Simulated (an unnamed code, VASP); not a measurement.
TeMoS: VASP beside the unnamed code

```xyz
3
Lattice="3.3272 0.0000 0.0000 -1.6636 2.8814 0.0000 0.0000 0.0000 20.3896" Properties=species:S:1:pos:R:3 pbc="T T T"
Mo    0.0000    0.0000    5.9108
S     0.0000    1.9210    7.3896
Te    0.0000    1.9210    4.0000
```

Alike in both runs: task single point; functional PBE; dispersion D3(BJ); k mesh 9 × 9 × 1; occupations gaussian, width 0.05 eV; no spin polarisation.

|  | VASP | unnamed code |
| --- | --- | --- |
| version | VASP 6.6.1 | unnamed code |
| potentials or method | VASP PAW PBE potentials, release 64 (Mo_sv, S, Te) | scalar-relativistic, plane waves, PAW |
| plane-wave cutoff (eV) | 520 | 420 |
| valence electrons in the cell | 26 | 36 |

The unnamed code gave:

- gap on the k mesh at the Fermi level (eV): 1.19
- least direct gap on the mesh (eV): 1.51
- rms of the force components (eV/Å): 0.000

Question: Which values does VASP return?

Answer: gap on the k mesh at the Fermi level (eV): 1.20; least direct gap on the mesh (eV): 1.51; rms of the force components (eV/Å): 0.007.

Atom by atom the forces differ by 0.007 eV/Å (rms over components). The functional is the same, so the differences come from potentials, cutoffs and numerics. The two sets of potentials don't hold the same shells in valence.

Caveats: spin-orbit coupling is left out, which moves the levels of the heavy elements.

Time and hardware:

|  | VASP | unnamed code |
| --- | --- | --- |
| wall time | not given | 3 s |
| run on | 1 core | 1 thread |
| processor | Intel Xeon 6975P-C (Granite Rapids) | Intel Xeon 6975P-C (Granite Rapids) |
| launch command | `mpirun -np 1 vasp_std > vasp.out` | `dft run input.yaml --threads 1 --pin off --max-ram 3072MiB --backend cpu --events-out ev --progress --plain --runs-dir out` |

Each run was timed once on a shared host, so it is rough. A time includes anything else that the run computed. The unnamed code was a development build.
